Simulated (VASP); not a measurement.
# CH₄S₂: constrained RPA: how the levels kept from screening move one pair's Coulomb integrals

CH₄S₂, molecule in box, 7 atoms in the cell. PBE, constrained RPA for the effective Coulomb interaction; PAW potentials C_GW, S_GW, H_GW (PBE set).

Room added around the molecule (Å): 8; Target states: HOMO and LUMO; Empty bands asked for: 392; Cutoff of the response function (eV): 80.

## Input

INCAR.step1:
```
ENCUT = 420 ; PREC = Accurate
ISMEAR = -1 ; SIGMA = 0.02
LASPH = T ; EDIFF = 1E-7
GGA = PE ; ALGO = Normal
NELM = 150 ; LWAVE = T
LCHARG = F
```

INCAR.step2, as INCAR.step1 but for:
```
- NELM = 150
+ NELM = 40
+ NELMIN = 12
+ NBANDS = 402
+ LOPTICS = T
```

INCAR.step3:
```
ENCUT = 420 ; PREC = Accurate
ISMEAR = -1 ; SIGMA = 0.02
LASPH = T ; GGA = PE
ALGO = CRPA ; NBANDS = 404
ENCUTGW = 80 ; PRECFOCK = Fast
LOCALIZED_BASIS = BLOCH ; LWAVE = F
LCHARG = F ; NTARGET_STATES = 10 11
```

INCAR.step4, as INCAR.step3 but for:
```
+ NCRPA_BANDS = 10 11
```

INCAR.step5 to INCAR.step6 change the same tag again: NCRPA_BANDS = 9 10 11 12, 8 9 10 11 12 13.

KPOINTS:
```
k-points
0
Gamma
  1 1 1
```

POSCAR:
```
H4CS2
1.0
   11.5000000000      0.0000000000      0.0000000000
    0.0000000000     11.1300000000      0.0000000000
    0.0000000000      0.0000000000     10.1900000000
C S H
1 2 4
Direct
    0.4177478200      0.5842767300      0.4747056000
    0.5193478200      0.5647259700      0.6076889100
    0.6522347800      0.4725876000      0.5220363000
    0.3818521800      0.4983288500      0.4433415100
    0.4588260800      0.6299460900      0.3923110900
    0.3477652200      0.6404492400      0.5134003900
    0.6129913100      0.3595507600      0.5397791900
```

Commands (each step's output is kept before the next begins):
```
cat potpaw_PBE.64/C_GW/POTCAR potpaw_PBE.64/S_GW/POTCAR potpaw_PBE.64/H_GW/POTCAR > POTCAR
cp INCAR.step1 INCAR
mpirun -np 4 vasp_std > vasp.out
cp INCAR.step2 INCAR
mpirun -np 4 vasp_std > vasp.out
cp INCAR.step3 INCAR
mpirun -np 4 vasp_std > vasp.out
rm WFULL*.tmp
cp INCAR.step4 INCAR
mpirun -np 4 vasp_std > vasp.out
rm WFULL*.tmp
cp INCAR.step5 INCAR
mpirun -np 4 vasp_std > vasp.out
rm WFULL*.tmp
cp INCAR.step6 INCAR
mpirun -np 4 vasp_std > vasp.out
```

## Result

- Smallest screened Coulomb mean in the table (eV): 6.70
- Largest (eV): 6.76

The same integrals with different levels kept from screening:

| Transitions left out of the screening | Number of target states | Screened Coulomb mean (eV) | Screened exchange between states (eV) | Bare exchange between states (eV) |
|---|---|---|---|---|
| nothing | 2 | 6.70 | 0.23 | 0.39 |
| HOMO and LUMO (bands 10 to 11) | 2 | 6.70 | 0.27 | 0.39 |
| HOMO-1 to LUMO+1 (bands 9 to 12) | 2 | 6.71 | 0.27 | 0.39 |
| HOMO-2 to LUMO+2 (bands 8 to 13) | 2 | 6.76 | 0.27 | 0.39 |

Target levels:

| Band | Energy (eV) | Occupation |
|---|---|---|
| 10 | -5.36 | 1.00 |
| 11 | -1.28 | 0.00 |

VASP 6.6.1 took 131 s on 4 cores (Intel Xeon 6975P-C (Granite Rapids)), a shared host.
